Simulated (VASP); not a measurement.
Consider the following.

```yaml
crystal:
  lattice:
    - [3.21942, 0.00000, 0.00000]
    - [-1.60971, 2.78810, 0.00000]
    - [0.00000, 0.00000, 10.35851]
  atoms:
    - { symbol: Zr, position: [0.99857, 0.00477, 0.99894] }
    - { symbol: Zr, position: [0.00357, 0.00498, 0.49971] }
    - { symbol: Zr, position: [0.34259, 0.66383, 0.25180] }
    - { symbol: Zr, position: [0.65526, 0.32642, 0.74955] }
```

Method: PBE GGA, VASP's PBE PAW potentials (set 64) (plane waves; VASP). Numerical set-up: 300 eV cut-off, 8×8×2 Γ-centred mesh, Fermi-Dirac smearing of 0.10 eV, potentials Zr_sv.

At this cut-off the stress carries a Pulay error, which pulls relaxed volumes low.

Question: Which forces act on the atoms, in eV/Å?

Answer: 
```
atom      Fx      Fy      Fz
----  ------  ------  ------
Zr1    0.009  -0.022   0.075
Zr2    0.004  -0.024   0.036
Zr3   -0.021   0.020  -0.118
Zr4    0.008   0.026   0.007
```

Question: Give the stress tensor in GPa (positive for a compressed cell).

Answer: 
```
0.17  0.16  0.02
0.16  0.10  0.00
0.02  0.00  0.42
```
The pressure is its mean diagonal, 0.23 GPa.

The structure was generated: Zr was put into an ordered model structure, which need not be its known phase. The cell was not relaxed at this level, atoms are displaced from their ideal sites. The k-mesh is coarse (spacing up to 0.30 per Å, 2π included), so the numbers may not be converged in it. VASP warned that the highest band is occupied, so more bands are needed.
